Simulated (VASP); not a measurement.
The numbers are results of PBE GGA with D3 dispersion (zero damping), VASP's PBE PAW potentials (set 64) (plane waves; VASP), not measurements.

The input files of a VASP run:

**INCAR**
```
SYSTEM = Cu
PREC = Accurate
ENCUT = 520
EDIFF = 1E-7
NELM = 100
ALGO = Normal
LREAL = .FALSE.
LASPH = .TRUE.
ISMEAR = 1
SIGMA = 0.1
GGA = PE
IVDW = 11
LMAXMIX = 4
LWAVE = .FALSE.
LCHARG = .FALSE.
ISIF = 2
```

File KPOINTS:
```
Regular mesh
0
gamma
  17 17 17
```

File POSCAR:
```
Cu
1
    0.0000000000     1.7841615351     1.7841615351
    1.7841615351     0.0000000000     1.7841615351
    1.7841615351     1.7841615351     0.0000000000
Cu
1
Direct
  0.0000000000   0.0000000000   0.0000000000
```

POTCAR, in this order: Cu (PBE.64 set). Program: vasp_std.

The resulting files:

OSZICAR:
```
       N       E                     dE             d eps       ncg     rms          rms(c)
DAV:   1     0.351876020447E+02    0.35188E+02   -0.57602E+03  3090   0.207E+03
DAV:   2    -0.422519179625E+01   -0.39413E+02   -0.37462E+02  2996   0.195E+02
DAV:   3    -0.462874188262E+01   -0.40355E+00   -0.40235E+00  3605   0.289E+01
DAV:   4    -0.463133169028E+01   -0.25898E-02   -0.25895E-02  3656   0.203E+00
DAV:   5    -0.463136172051E+01   -0.30030E-04   -0.30031E-04  3536   0.175E-01    0.773E+00
DAV:   6    -0.405646215532E+01    0.57490E+00   -0.16332E+01  3130   0.954E+01    0.368E+00
DAV:   7    -0.372430469102E+01    0.33216E+00   -0.24654E+00  3175   0.367E+01    0.646E-01
DAV:   8    -0.371116447921E+01    0.13140E-01   -0.53364E-03  4043   0.977E-01    0.247E-01
DAV:   9    -0.371006962068E+01    0.10949E-02   -0.74864E-03  3294   0.189E+00    0.276E-02
DAV:  10    -0.371007482592E+01   -0.52052E-05   -0.22439E-05  4351   0.881E-02    0.116E-02
DAV:  11    -0.371007234765E+01    0.24783E-05   -0.37783E-06  3358   0.435E-02    0.259E-04
DAV:  12    -0.371007252765E+01   -0.18000E-06   -0.14624E-08  2012   0.182E-03    0.183E-04
DAV:  13    -0.371007253672E+01   -0.90672E-08   -0.61129E-09  1642   0.150E-03
   1 F= -.42358824E+01 E0= -.42359104E+01  d E =0.840727E-04
```

File OUTCAR:
```
------------------------ aborting loop because EDIFF is reached ----------------------------------------
 Edisp (eV)   -0.52581
  FORCE on cell =-STRESS in cart. coord.  units (eV):
  Direction    XX          YY          ZZ          XY          YZ          ZX
  --------------------------------------------------------------------------------------
  Total      -0.02598    -0.02598    -0.02598     0.00000     0.00000    -0.00000
  in kB      -3.66446    -3.66446    -3.66446     0.00000     0.00000    -0.00000
  external pressure =       -3.66 kB  Pullay stress =        0.00 kB
  volume of cell :       11.36
      direct lattice vectors                 reciprocal lattice vectors
     0.000000000  1.784161535  1.784161535    -0.280243683  0.280243683  0.280243683
     1.784161535  0.000000000  1.784161535     0.280243683 -0.280243683  0.280243683
     1.784161535  1.784161535  0.000000000     0.280243683  0.280243683 -0.280243683
 POSITION                                       TOTAL-FORCE (eV/Angst)
 -----------------------------------------------------------------------------------
      0.00000      0.00000      0.00000         0.000000     -0.000000      0.000000
 -----------------------------------------------------------------------------------
    total drift:                               -0.000000     -0.000000     -0.000000
  FREE ENERGIE OF THE ION-ELECTRON SYSTEM (eV)
  ---------------------------------------------------
  free  energy   TOTEN  =        -4.2358823928 eV

  energy  without entropy=       -4.2359664655  energy(sigma->0) =       -4.23591042
```
(Selected blocks of OUTCAR.)

**OUTCAR**
```
 val. band max:        8.0294011899   @ k =   0.4706   0.1765   0.0000

 cond. band min:       8.1988478609   @ k =  -0.3529   0.1765   0.0000


 Fermi energy:         8.1893414986

 k-point     1 :       0.0000    0.0000    0.0000
  band No.  band energies     occupation
      1      -1.5741      2.00000
      2       4.9198      2.00000
      3       4.9198      2.00000
      4       4.9198      2.00000
      5       5.7925      2.00000
      6       5.7925      2.00000
      7      30.9842      0.00000
      8      33.9339      0.00000
      9      33.9339      0.00000

 k-point     2 :       0.0588    0.0000    0.0000
  band No.  band energies     occupation
      1      -1.4444      2.00000
      2       4.8912      2.00000
      3       4.9451      2.00000
      4       4.9451      2.00000
      5       5.7824      2.00000
      6       5.7824      2.00000
      7      30.2997      0.00000
      8      32.4059      0.00000
      9      33.5287      0.00000

 k-point     3 :       0.1176    0.0000    0.0000
  band No.  band energies     occupation
      1      -1.0603      2.00000
      2       4.8143      2.00000
      3       5.0094      2.00000
      4       5.0094      2.00000
      5       5.7629      2.00000
      6       5.7629      2.00000
      7      27.6968      0.00000
      8      31.7435      0.00000
      9      32.8115      0.00000

 k-point     4 :       0.1765    0.0000    0.0000
  band No.  band energies     occupation
      1      -0.4397      2.00000
      2       4.7171      2.00000
      3       5.0748      2.00000
      4       5.0748      2.00000
      5       5.7695      2.00000
      6       5.7695      2.00000
      7      24.6117      0.00000
      8      31.4362      0.00000
      9      32.1471      0.00000

 k-point     5 :       0.2353    0.0000    0.0000
  band No.  band energies     occupation
      1       0.3766      2.00000
      2       4.6508      2.00000
      3       5.0906      2.00000
...
```

The compound is Cu in the fcc structure. It was relaxed first, though a pressure of -3.66 kB remains in this run at fixed cell. Copper is a metal: the space between the printed band edges comes from the finite k-mesh and is no band gap.
